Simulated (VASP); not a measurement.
# CoGe (R-3m) in VASP: a series of runs

Runs on CoGe. Level: r2SCAN. Tasks: single point.

Program: VASP 6.6.1. These are calculated values, not measurements. Logs are shortened: lines on timing, memory, paths and dates and some standing lists are left out, and cuts for length are marked.

## Step 1: The cell of the first run

It takes space group R-3m (No. 166, trigonal). The conventional cell has a = 2.642 Å, b = 2.642 Å, c = 12.942 Å, α = 90.00°, β = 90.00°, γ = 120.00°. Co (site symmetry -3m) has 6 Ge at 2.64 Å and 6 Co at 2.64 Å within 3.5 Å. Ge (site symmetry -3m) has 6 Co at 2.64 Å and 6 Ge at 2.64 Å within 3.5 Å.

## Step 2: Single point, r2SCAN, collinear spin, ferromagnetic start

The input, POSCAR:

```
CoGe
1.0
   -1.8680674794     -1.8680674794     -3.7361349588
   -1.8680674794     -3.7361349588     -1.8680674794
   -3.7361349588     -1.8680674794     -1.8680674794
Co Ge
1 1
Direct
    0.0000000000      0.0000000000      0.0000000000
    0.5000000000      0.5000000000      0.5000000000
```

The input, INCAR.step1:

```
PREC     = Accurate       # precision mode
ENCUT    = 660            # plane-wave cutoff, eV
ISMEAR   = 0              # smearing method
SIGMA    = 0.1            # smearing width, eV
LREAL    = F              # projectors in reciprocal space
LASPH    = T              # aspherical terms in the spheres
NELM     = 200            # most SCF steps
ISPIN    = 2              # spin polarisation
MAGMOM   = 2 0            # initial moments
LMAXMIX  = 4              # l up to which the mixer works
NBANDS   = 22             # bands
GGA      = PE             # functional
ALGO     = Normal         # electronic algorithm
EDIFF    = 1E-5           # SCF threshold, eV
LWAVE    = T              # write WAVECAR
LCHARG   = F              # write CHGCAR
GGA_COMPAT= F
```

The input, INCAR.step2:

```
PREC     = Accurate       # precision mode
ENCUT    = 660            # plane-wave cutoff, eV
EDIFF    = 1E-6           # SCF threshold, eV
ISMEAR   = 0              # smearing method
SIGMA    = 0.1            # smearing width, eV
LREAL    = F              # projectors in reciprocal space
LASPH    = T              # aspherical terms in the spheres
NELM     = 200            # most SCF steps
ALGO     = Normal         # electronic algorithm
ISIF     = 2              # what is computed and relaxed
LWAVE    = F              # write WAVECAR
LCHARG   = F              # write CHGCAR
ISPIN    = 2              # spin polarisation
MAGMOM   = 2 0            # initial moments
LORBIT   = 11             # projections on sites
LMAXMIX  = 4              # l up to which the mixer works
METAGGA  = R2SCAN         # meta-GGA
LMIXTAU  = T            
NBANDS   = 22             # bands
ISTART   = 1            
GGA_COMPAT= F
```

The input, KPOINTS:

```
Automatic mesh
0
Gamma
  6 6 6
```

Potentials or basis: VASP PAW PBE potentials, release 64 (Co, Ge_d).

Launch:

```sh
$ cat potpaw_PBE.64/Co/POTCAR potpaw_PBE.64/Ge_d/POTCAR > POTCAR
$ cp INCAR.step1 INCAR
$ mpirun -np 1 vasp_std > vasp.out
$ cp INCAR.step2 INCAR
$ mpirun -np 1 vasp_std > vasp.out
```

OUTCAR:

```text
PREC = Accurate
   ENCUT = 660
   EDIFF = 1E-6
   ISMEAR = 0
   LREAL = F
   LASPH = T
   NELM = 200
   ISIF = 2
   ISPIN = 2
   LORBIT = 11
   METAGGA = R2SCAN
   ISTART = 1

 ion  position               nearest neighbor table
   1  0.000  0.000  0.000-   2 2.64   2 2.64   2 2.64   2 2.64   2 2.64   2 2.64
   2  0.500  0.500  0.500-   1 2.64   1 2.64   1 2.64   1 2.64   1 2.64   1 2.64

  LATTYP: Found a trigonal (rhomboedric) cell.
 ALAT       =     4.5758121296
 COS(alpha) =     0.8333333333

  Lattice vectors:

 A1 = (  -1.8680674794,  -1.8680674794,  -3.7361349588)
 A2 = (  -1.8680674794,  -3.7361349588,  -1.8680674794)
 A3 = (  -3.7361349588,  -1.8680674794,  -1.8680674794)

Analysis of symmetry for initial positions (statically):
=====================================================================
 Subroutine PRICEL returns:
 Original cell was already a primitive cell.

 Routine SETGRP: Setting up the symmetry group for a
 trigonal (rhombohedral) supercell.

 Subroutine GETGRP returns: Found 12 space group operations
 (whereof 12 operations were pure point group operations)
 out of a pool of 12 trial point group operations.

The static configuration has the point symmetry D_3d.

Analysis of symmetry for dynamics (positions and initial velocities):
=====================================================================
 Subroutine PRICEL returns:
 Original cell was already a primitive cell.

 Routine SETGRP: Setting up the symmetry group for a
 trigonal (rhombohedral) supercell.

 Subroutine GETGRP returns: Found 12 space group operations
 (whereof 12 operations were pure point group operations)
 out of a pool of 12 trial point group operations.

The dynamic configuration has the point symmetry D_3d.

Analysis of structural, dynamic, and magnetic symmetry:
=====================================================================
 Subroutine PRICEL returns:
 Original cell was already a primitive cell.

 Routine SETGRP: Setting up the symmetry group for a
 trigonal (rhombohedral) supercell.

 Subroutine GETGRP returns: Found 12 space group operations
 (whereof 12 operations were pure point group operations)
 out of a pool of 12 trial point group operations.

The overall configuration has the point symmetry D_3d.

 Subroutine INISYM returns: Found 12 space group operations
 (whereof 12 operations are pure point group operations),
 and found     1 'primitive' translations

----------------------------------------------------------------------------------------

                                     Primitive cell

  volume of cell :      26.0758

  direct lattice vectors                    reciprocal lattice vectors
    -1.868067479 -1.868067479 -3.736134959     0.133828142  0.133828142 -0.401484426
    -1.868067479 -3.736134959 -1.868067479     0.133828142 -0.401484426  0.133828142
    -3.736134959 -1.868067479 -1.868067479    -0.401484426  0.133828142  0.133828142

  length of vectors
     4.575812130  4.575812130  4.575812130     0.443857734  0.443857734  0.443857734

  position of ions in fractional coordinates (direct lattice)
     0.000000000  0.000000000  0.000000000
     0.500000000  0.500000000  0.500000000

  ion indices of the primitive-cell ions
   primitive index   ion index
                 1           1
                 2           2

----------------------------------------------------------------------------------------

 KPOINTS: Automatic mesh

Automatic generation of k-mesh.
 Grid dimensions read from file:
 generate k-points for:    6    6    6

 Generating k-lattice:

  Cartesian coordinates                     Fractional coordinates (reciprocal lattice)
     0.022304690  0.022304690 -0.066914071     0.166666667 -0.000000000 -0.000000000
     0.022304690 -0.066914071  0.022304690    -0.000000000  0.166666667 -0.000000000
    -0.066914071  0.022304690  0.022304690    -0.000000000 -0.000000000  0.166666667

  Length of vectors
     0.073976289  0.073976289  0.073976289

  Shift w.r.t. Gamma in fractional coordinates (k-lattice)
     0.000000000  0.000000000  0.000000000

 Subroutine IBZKPT returns following result:
 ===========================================

 Found     32 irreducible k-points:

 Following reciprocal coordinates:
            Coordinates               Weight
  0.000000  0.000000  0.000000      1.000000
  0.166667 -0.000000 -0.000000      6.000000
  0.333333  0.000000  0.000000      6.000000
  0.500000  0.000000  0.000000      3.000000
  0.166667  0.166667  0.000000      6.000000
  0.333333  0.166667  0.000000     12.000000
[... 16 lines left out ...]
  0.500000  0.500000  0.166667      6.000000
 -0.333333  0.500000  0.166667     12.000000
 [... further k-points ...]
   k-points           NKPTS =     32   k-points in BZ     NKDIM =     32   number of bands    NBANDS=     22
   number of dos      NEDOS =    301   number of ions     NIONS =      2
   total plane-waves  NPLWV =  64000
   dimension x,y,z NGX =    40 NGY =   40 NGZ =   40
   dimension x,y,z NGXF=    80 NGYF=   80 NGZF=   80
   ions per type =               1   1
   NGX,Y,Z   is equivalent  to a cutoff of  14.53, 14.53, 14.53 a.u.
   NGXF,Y,Z  is equivalent  to a cutoff of  29.07, 29.07, 29.07 a.u.
 SYSTEM =  unknown system
   PREC   = accura    normal or accurate (medium, high low for compatibility)
   ISTART =      1    job   : 0-new  1-cont  2-samecut
   ICHARG =      0    charge: 1-file 2-atom 10-const
   ISPIN  =      2    spin polarized calculation?
   LNONCOLLINEAR =      F non collinear calculations
   LSORBIT =      F    spin-orbit coupling
   LASPH  =      T    aspherical Exc in radial PAW
   ENCUT  =  660.0 eV  48.51 Ry    6.96 a.u.   9.59  9.59  9.59*2*pi/ulx,y,z
   NELM   =    200;   NELMIN=  2; NELMDL=  0     # of ELM steps
   EDIFF  = 0.1E-05   stopping-criterion for ELM
   LREAL  =      F    real-space projection
[... 7 lines left out ...]
   TEBEG  =    0.0;   TEEND  =   0.0 temperature during run
   PSTRESS=    0.0 pullay stress
   NELECT =      23.0000    total number of electrons
   NUPDOWN=      -1.0000    fix difference up-down
   EMIN   =  10.00;   EMAX   =-10.00  energy-range for DOS
   EFERMI =   0.00;   METHOD = LEGACY
   ISMEAR =     0;   SIGMA  =   0.10  broadening in eV -4-tet -1-fermi 0-gaus
   EFERMI_NEDOS =   21; number of points for ismear=-14 and -15
   IALGO  =     38    algorithm
   IMIX   =      4    mixing-type and parameters
     AMIX     =   0.40;   BMIX     =  1.00
     AMIX_MAG =   1.60;   BMIX_MAG =  1.00
  volume/ion in A,a.u.               =      13.04        87.98
  Fermi-wavevector in a.u.,A,eV,Ry     =   1.570019  2.966906 33.537809  2.464959
  Thomas-Fermi vector in A             =   2.671815
   LORBIT       =     11    0 simple, 1 ext, 2 COOP (PROOUT), +10 PAW based schemes
   METAGGA = R2SCAN    functional components
   LHFCALC =     F    Hartree Fock is set to
   AEXX    =    0.0000 exact exchange contribution
   IVDW    =     0    specifies the selected vdW correction
   LEPSILON=     F    determine dielectric tensor
   LRPA    =     F    only Hartree local field effects (RPA)
 spin polarized calculation
 Gauss-broadening in eV      SIGMA  =   0.10
  energy-cutoff  :      660.00
  volume of cell :       26.08
 maximum number of plane-waves:      1033
 NGX is ok and might be reduce to    40
   NGX = 19   NGY = 19   NGZ = 19

 number of electron      23.0000004 magnetization       1.5454682

 Free energy of the ion-electron system (eV)
  ---------------------------------------------------
  ext. energy  EPLUGINS =         0.00000000
  ---------------------------------------------------
  free energy    TOTEN  =       -26.47104495 eV

  energy without entropy =      -26.46530727  energy(sigma->0) =      -26.46817611

 E-fermi :   9.9390     XC(G=0): -14.0919

 val. band max:        9.9156495640   @ k =   0.3333   0.1667   0.0000
 cond. band min:       9.9545955500   @ k =   0.5000   0.3333   0.3333
 fundamental gap:      0.0389459860
 Fermi energy:         9.9390097561

 spin component 1

 k-point     1 :       0.0000    0.0000    0.0000
  band No.  band energies     occupation
      1     -16.0371      1.00000
      2     -16.0371      1.00000
      3     -15.9666      1.00000
      4     -15.7816      1.00000
      5     -15.7816      1.00000
      6      -5.0514      1.00000
[... 14 lines left out ...]
     21      29.8880      0.00000
     22      32.4114      0.00000

 k-point     2 :       0.1667   -0.0000   -0.0000
  band No.  band energies     occupation
      1     -16.0609      1.00000
      2     -15.9734      1.00000
      3     -15.9139      1.00000
      4     -15.8219      1.00000
      5     -15.7901      1.00000
      6      -4.1967      1.00000
[... 542 lines left out ...]
 k-point    24 :      -0.3333    0.5000    0.1667
  band No.  band energies     occupation
      1     -16.0739      1.00000
      2     -15.9218      1.00000
      3     -15.8543      1.00000
      4     -15.8367      1.00000
      5     -15.7572      1.00000
      6       1.0911      1.00000
[... 14 lines left out ...]
     21      27.6519      0.00000
     22      35.4185      0.00000

 [... further k-points ...]

 spin component 2

 k-point     1 :       0.0000    0.0000    0.0000
  band No.  band energies     occupation
      1     -16.0282      1.00000
      2     -16.0282      1.00000
      3     -15.9728      1.00000
      4     -15.7801      1.00000
      5     -15.7801      1.00000
      6      -5.1556      1.00000
[... 14 lines left out ...]
     21      30.2191      0.00000
     22      32.8284      0.00000

 k-point     2 :       0.1667   -0.0000   -0.0000
  band No.  band energies     occupation
      1     -16.0528      1.00000
      2     -15.9648      1.00000
      3     -15.9200      1.00000
      4     -15.8208      1.00000
      5     -15.7886      1.00000
      6      -4.2941      1.00000
[... 542 lines left out ...]
 k-point    24 :      -0.3333    0.5000    0.1667
  band No.  band energies     occupation
      1     -16.0667      1.00000
      2     -15.9218      1.00000
      3     -15.8496      1.00000
      4     -15.8351      1.00000
      5     -15.7623      1.00000
      6       1.1290      1.00000
[... 14 lines left out ...]
     21      27.7915      0.00000
     22      35.7208      0.00000

 [... further k-points ...]

------------------------ aborting loop because EDIFF is reached ----------------------------------------

  FORCE on cell =-STRESS in cart. coord.  units (eV):
  Direction    XX          YY          ZZ          XY          YZ          ZX
  --------------------------------------------------------------------------------------
  -------------------------------------------------------------------------------------
  Total        0.3515853      0.3515853      0.3515853     -1.7907192     -1.7907192     -1.7907192
  in kB       21.6024827     21.6024827     21.6024827   -110.0272854   -110.0272854   -110.0272854
  external PRESSURE =      21.6024827 kB  Pullay stress =       0.0000000 kB

 VOLUME and BASIS-vectors are now :
 -----------------------------------------------------------------------------
  energy-cutoff  :      660.00
  volume of cell :       26.08
      direct lattice vectors                 reciprocal lattice vectors
    -1.868067479 -1.868067479 -3.736134959     0.133828142  0.133828142 -0.401484426
    -1.868067479 -3.736134959 -1.868067479     0.133828142 -0.401484426  0.133828142
    -3.736134959 -1.868067479 -1.868067479    -0.401484426  0.133828142  0.133828142

 POSITION                                       TOTAL-FORCE (eV/Angst)
 -----------------------------------------------------------------------------------
      0.00000      0.00000      0.00000        -0.000000      0.000000      0.000000
     -3.73613     -3.73613     -3.73613         0.000000     -0.000000     -0.000000
 -----------------------------------------------------------------------------------
    total drift:                                0.000000     -0.000000      0.000000

  FREE ENERGIE OF THE ION-ELECTRON SYSTEM (eV)
  ---------------------------------------------------
  free  energy   TOTEN  =       -26.4710449536 eV

  energy  without entropy=      -26.4653072659  energy(sigma->0) =      -26.46817611

 total charge

# of ion       s       p       d       tot
------------------------------------------
    1        0.399   0.441   7.303   8.143
    2        1.136   1.205  10.114  12.455
--------------------------------------------------
tot          1.534   1.647  17.417  20.598

 magnetization (x)

# of ion       s       p       d       tot
------------------------------------------
    1        0.003  -0.008   1.648   1.644
    2        0.029  -0.045  -0.011  -0.027
--------------------------------------------------
tot          0.032  -0.052   1.637   1.617
```

Run time: 17 min. Hardware: 1 thread of Oxide Virtual Turin-like, shared host; peak memory 0.32 GiB.

What came out:

```yaml
Free_energy: -26.4710 eV
Pressure: 2.2 GPa
Net_moment: 1.55 μB per cell
Site_moments: Co +1.64; Ge -0.03 μB
Valence_electrons_inside_the_program's_atomic_spheres: Co 8.14; Ge 12.46
```

Levels at points of the mesh, in eV from the Fermi level:
Spin up:
```csv
k point,band 8,band 9,band 10,band 11,band 12,band 13,band 14,band 15,band 16,band 17
"(0.00, 0.00, 0.00)",-5.14,-3.19,-3.19,-2.04,-2.04,-0.27,12.49,12.49,17.58,17.92
"(0.50, 0.00, 0.00)",-5.24,-3.77,-2.75,-1.45,-1.22,1.78,2.96,7.12,7.13,9.20
"(0.50, 0.50, 0.00)",-4.40,-3.24,-2.63,-1.90,-1.63,-1.44,3.76,6.11,8.40,11.25
"(0.50, 0.50, 0.50)",-3.96,-3.21,-3.21,-2.04,-2.04,7.19,8.02,12.80,12.80,16.98
```
Spin down:
```csv
k point,band 9,band 10,band 11,band 12,band 13,band 14
"(0.00, 0.00, 0.00)",-1.15,-1.15,0.53,0.53,1.10,12.57
"(0.50, 0.00, 0.00)",-2.64,-0.76,0.57,1.25,1.70,4.58
"(0.50, 0.50, 0.00)",-2.14,-1.35,-0.58,0.74,1.32,4.56
"(0.50, 0.50, 0.50)",-1.15,-1.15,0.48,0.48,7.21,8.64
```

Caveat: the k points lie up to 0.46 Å⁻¹ apart; the PAW data sets were made with another functional, which shifts forces and pressure a little.

## Step 3: Single point, r2SCAN

This run uses another cell than the first one, of 12.52 Å³/atom.

The input, POSCAR:

```
CoGe
1.0
   -1.4863319303     -1.4863319303     -3.4596403232
   -1.4863319303     -3.4596403232     -1.4863319303
   -3.4596403232     -1.4863319303     -1.4863319303
Co Ge
1 1
Direct
    0.0000000000      0.0000000000      0.0000000000
    0.5000000000      0.5000000000      0.5000000000
```

The input, INCAR.step1:

```
SYSTEM = CoGe
PREC     = Accurate       ! precision mode
ENCUT    = 660            ! plane-wave cutoff, eV
ISMEAR   = 0              ! smearing method
SIGMA    = 0.1            ! smearing width, eV
LREAL    = .False.        ! projectors in reciprocal space
LASPH    = .True.         ! aspherical terms in the spheres
NELM     = 120            ! most SCF steps
NBANDS   = 18             ! bands
GGA      = PE             ! functional
ALGO     = Normal         ! electronic algorithm
EDIFF    = 1E-5           ! SCF threshold, eV
LWAVE    = .True.         ! write WAVECAR
LCHARG   = .False.        ! write CHGCAR
GGA_COMPAT= .False.
```

The input, INCAR.step2:

```
SYSTEM = CoGe
PREC     = Accurate       ! precision mode
ENCUT    = 660            ! plane-wave cutoff, eV
EDIFF    = 1E-6           ! SCF threshold, eV
ISMEAR   = 0              ! smearing method
SIGMA    = 0.1            ! smearing width, eV
LREAL    = .False.        ! projectors in reciprocal space
LASPH    = .True.         ! aspherical terms in the spheres
NELM     = 120            ! most SCF steps
ALGO     = Normal         ! electronic algorithm
ISIF     = 2              ! what is computed and relaxed
LWAVE    = .False.        ! write WAVECAR
LCHARG   = .False.        ! write CHGCAR
METAGGA  = R2SCAN         ! meta-GGA
LMIXTAU  = .True.       
NBANDS   = 18             ! bands
ISTART   = 1            
GGA_COMPAT= .False.
```

The input, KPOINTS:

```
regular mesh
0
Gamma
  18 18 18
  0 0 0
```

Potentials or basis: VASP PAW PBE potentials, release 64 (Co, Ge_d).

Launch:

```sh
$ cat potpaw_PBE.64/Co/POTCAR potpaw_PBE.64/Ge_d/POTCAR > POTCAR
$ cp INCAR.step1 INCAR
$ mpirun -np 1 vasp_std > vasp.out
$ cp INCAR.step2 INCAR
$ mpirun -np 1 vasp_std > vasp.out
```

It took 66 min on 1 thread of Oxide Virtual Turin-like, shared host; peak memory 0.5 GiB.

Results (log left out):

| Property | Result |
| --- | --- |
| Free energy | -26.7518 eV |
| Pressure | -3.1 GPa |
| Band gap on the k mesh | zero (an odd number of electrons rules out a gap without spin polarisation) |

Stress tensor (GPa, compression positive):
```
-3.10 -2.38 -2.38
-2.38 -3.10 -2.38
-2.38 -2.38 -3.10
```

Levels at points of the mesh, in eV from the Fermi level:
| k point | band 8 | band 9 | band 10 | band 11 | band 12 | band 13 | band 14 | band 15 | band 16 | band 17 |
| --- | --- | --- | --- | --- | --- | --- | --- | --- | --- | --- |
| (0.00, 0.00, 0.00) | -2.97 | -1.38 | -1.38 | -0.99 | -0.99 | 3.77 | 10.15 | 10.15 | 16.13 | 16.68 |
| (0.50, 0.00, 0.00) | -4.16 | -2.27 | -1.80 | -0.03 | 0.64 | 3.17 | 4.92 | 7.06 | 10.00 | 10.63 |
| (0.50, 0.50, 0.00) | -3.05 | -1.99 | -1.72 | -1.21 | -0.02 | 0.70 | 4.52 | 4.59 | 10.59 | 12.72 |
| (0.50, 0.50, 0.50) | -2.07 | -1.51 | -1.51 | -1.01 | -1.01 | 11.00 | 11.00 | 12.90 | 14.65 | 14.79 |

Caveat: the cell stands under tension; the PAW data sets were made with another functional, which shifts forces and pressure a little; an odd number of electrons without spin polarisation forces a metal; a magnetic or distorted state may lie lower; the run has no spin polarisation. Spin polarisation is off, so any magnetic state and its effect on volume and gap are missing.

The gap in the log of VASP goes by the Fermi energy; the results here count the filled bands.